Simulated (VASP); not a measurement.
# Settings for MgCl₂: relaxation of the atoms

MgCl₂, molecule in box, 3 atoms in the cell. PBE, relaxation of the atoms; PAW potentials Cl, Mg (PBE set). VASP 6.6.1.

Wanted: energy within 1 meV/atom; two shortest distances of each atom within 0.01 Å.

POSCAR:
```
MgCl2
1.0
   10.0000000000      0.0000000000      0.0000000000
    0.0000000000     14.0000000000      0.0000000000
    0.0000000000      0.0000000000     10.0000000000
Cl Mg
2 1
Direct
    0.5538610000      0.6492300000      0.5503930000
    0.4490080000      0.3547020000      0.4565170000
    0.5008160000      0.5006110000      0.5032400000
```

The series start from Force threshold EDIFFG (eV/Å): -0.02; Electronic threshold EDIFF (eV): 1e-6; Relaxation method: conjugate gradient, POTIM 0.5; Mixing and least electronic steps: default. Each series keeps the choices made before it, and each single choice may use up half of a tolerance.

## Force threshold EDIFFG (eV/Å)

| Force threshold EDIFFG (eV/Å) | Energy less reference (meV/atom) | Two shortest distances of each atom, largest deviation (Å) | Time (s) |
|---|---|---|---|
| -0.1 | 0.0 | 0.000 | 12 |
| -0.05 | 0.0 | 0.000 | 12 |
| -0.03 | 0.0 | 0.000 | 12 |
| -0.02 | 0.0 | 0.000 | 10 |
| -0.01 (reference) | 0.0 | 0.000 | 12 |
| -0.005 | no result | no result | 220 |
| -0.002 | no result | no result | 195 |

Chosen: -0.1, the loosest value from which every tighter one stays within half of the tolerance (runs without a result left aside).

Taking the looser value saves no time here.

## Electronic threshold EDIFF (eV)

| Electronic threshold EDIFF (eV) | Energy less reference (meV/atom) | Two shortest distances of each atom, largest deviation (Å) | SCF iterations | Time (s) |
|---|---|---|---|---|
| 0.001 | 0.1 | 0.001 | 18 | 3.5 |
| 0.0001 | 0.0 | 0.001 | 27 | 5.0 |
| 1e-5 | 0.0 | 0.000 | 44 | 7.5 |
| 1e-6 | 0.0 | 0.000 | 53 | 12 |
| 1e-7 (reference) | 0.0 | 0.000 | 66 | 12 |

Chosen: 0.001, the loosest value from which every tighter one stays within half of the tolerance.

## Relaxation method

| Relaxation method | Energy less reference (meV/atom) | Two shortest distances of each atom, largest deviation (Å) | SCF iterations | Time (s) |
|---|---|---|---|---|
| conjugate gradient, POTIM 0.5 | 0.0 | 0.000 | 18 | 3.5 |
| conjugate gradient, POTIM 0.2 | 0.0 | 0.001 | 17 | 3.4 |
| conjugate gradient, POTIM 1.0 | -0.1 | 0.000 | 21 | 4.7 |
| quasi-Newton, POTIM 0.5 | 0.0 | 0.001 | 18 | 3.5 |
| quasi-Newton, POTIM 0.3, 10 steps kept | 0.0 | 0.000 | 16 | 2.8 |
| quasi-Newton, POTIM 0.5, at least 5 electronic steps | -0.1 | 0.001 | 23 | 4.0 |
| damped dynamics, POTIM 0.2, SMASS 0.4 | 0.1 | 0.003 | 16 | 2.9 |
| damped dynamics, POTIM 0.4, SMASS 0.8 | 0.0 | 0.003 | 19 | 4.1 |
| velocity quench, POTIM 0.1 | 0.0 | 0.001 | 21 | 4.6 |

Chosen: quasi-Newton, POTIM 0.3, 10 steps kept; it saves 0.7 s of 3.5, less than 30 %.

## Mixing and least electronic steps

| Mixing and least electronic steps | Energy less reference (meV/atom) | Two shortest distances of each atom, largest deviation (Å) | SCF iterations | Time (s) |
|---|---|---|---|---|
| default | 0.0 | 0.000 | 16 | 2.8 |
| MAXMIX 40 | 0.1 | 0.000 | 16 | 3.1 |
| NELMIN 4 | 0.0 | 0.000 | 17 | 3.1 |
| NELMIN 4, MAXMIX 40 | 0.0 | 0.000 | 17 | 3.0 |
| ALGO Fast | 0.0 | 0.001 | 17 | 3.3 |

Chosen: default; no other choice that stays within half of the tolerance saves 30 % of the time.

## All choices together

| Input | Energy less reference (meV/atom) | Two shortest distances of each atom, largest deviation (Å) | Time (s) |
|---|---|---|---|
| program defaults (naive) | 0.0 | 0.001 | 5.8 |
| chosen settings | 0.1 | 0.001 | 2.8 |
| reference settings throughout | 0.0 | 0.000 | 11 |

The tolerance is met.

Values of the reference run: Two shortest distances of each atom: 2.179, 2.179, 2.179, 2.179, 4.358, 4.358 A.

## The input

INCAR:
```
ALGO = Normal ; EDIFF = 0.001
EDIFFG = -0.1 ; ENCUT = 300
IBRION = 1 ; ISIF = 2
ISMEAR = 0 ; ISYM = 0
KPAR = 1 ; LASPH = T
LCHARG = F ; LREAL = F
LWAVE = F ; NELM = 100
NFREE = 10 ; NSW = 150
POTIM = 0.3 ; PREC = Normal
SIGMA = 0.01
```

KPOINTS:
```
k-points
0
Gamma
  1 1 1
```

Commands:
```
cat potpaw_PBE.64/Cl/POTCAR potpaw_PBE.64/Mg/POTCAR > POTCAR
mpirun -np 4 vasp_gam > vasp.out
```

The naive input happens to agree within the tolerance here, in 5.8 s.

The chosen input took VASP 6.6.1 2.8 s on 4 cores (Intel Xeon 6975P-C (Granite Rapids)), a shared host.

## An input that fails: ionic step far too long, with further changes

VASP's message: internal error in: us.F  at line: 1398 internal ERROR SETYLM_AUG: 65 -63 12 48 64 1 -64 If you are not a developer, you should not encounter this problem. Please submit a bug report.

Changes against the starting input:
```
- NELM = 100
- IBRION = 2
- NSW = 150
- POTIM = 0.5
+ NELM = 60
+ IBRION = 3
+ NSW = 30
+ POTIM = 5.0
+ SMASS = 0.4
```
